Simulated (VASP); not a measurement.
VASP runs on CeMg3 (space group Fm-3m) share one base input (LDA (Ceperley-Alder, Perdew-Zunger), plane waves, VASP's LDA PAW potentials (set 64)) and change the settings named in each case.

**KPOINTS**
```
kpoints
0
gamma
5 5 5
```

INCAR:
```
ALGO = Normal
EDIFF = 1E-6
ENCUT = 300
ISIF = 2
ISMEAR = 0
ISPIN = 2
LASPH = .True.
LCHARG = .False.
LMAXMIX = 6
LORBIT = 11
LREAL = .False.
LWAVE = .False.
NELM = 100
PREC = Accurate
SIGMA = 0.2
SYSTEM = CeMg3
```

### POSCAR
```
CeMg3
1.0
  0.0000000000   3.6874100000   3.6874100000
  3.6874100000   0.0000000000   3.6874100000
  3.6874100000   3.6874100000   0.0000000000
Ce Mg
1 3
Cart
  0.0000000000   0.0000000000   0.0000000000
  5.5311150000   5.5311150000   5.5311150000
  1.8437050000   1.8437050000   1.8437050000
  3.6874100000   3.6874100000   3.6874100000
```

POTCAR, in this order: Ce Mg (LDA.64 set). Program: vasp_std. The INCAR's line for the spin-polarised start is left out here.

```csv
change,E(σ→0) (eV/atom),pressure (GPa),−TS (eV)
base run,-3.0611,-2.83,-0.1700
"GGA = PS, POTCAR Ce Mg (PBE.64 set)",-2.9197,?,?
"GGA_COMPAT = .FALSE., ISPIN removed, LNONCOLLINEAR = .TRUE., LSORBIT = .TRUE., another spin-polarised start, program vasp_ncl",-3.1622,?,-0.1662
KPOINTS 8×8×8 Γ-centred mesh,-3.0596,-2.85,-0.1776
```

Question: Some entries are withheld; supply them.

Answer: 
- GGA = PS, POTCAR Ce Mg (PBE.64 set), pressure (GPa): -1.11
- GGA = PS, POTCAR Ce Mg (PBE.64 set), −TS (eV): -0.1482
- GGA_COMPAT = .FALSE., ISPIN removed, LNONCOLLINEAR = .TRUE., LSORBIT = .TRUE., another spin-polarised start, program vasp_ncl, pressure (GPa): -2.97

Energies of different potentials or functionals have different zeros.  Each run starts with a moment of 1 μB on Ce and none on Mg, a ferromagnetic order. Spin–orbit coupling moves −TS by less than the denser k-mesh does, so that change isn't resolved. At 300 eV the pressure can carry a Pulay error.

Left out are runs that ran out of time, are held back, or changed the cell or the kind of run, fixed moments of cells without a moment, rows past the twelfth, gaps on odd meshes, pressures of charged cells and columns that move by less than the noise.

The structure comes from a computed database's CeMg3 entry; how it stands against other phases isn't given here. The cell was not relaxed at this level. VASP warned that the highest band is occupied, so more bands are needed.
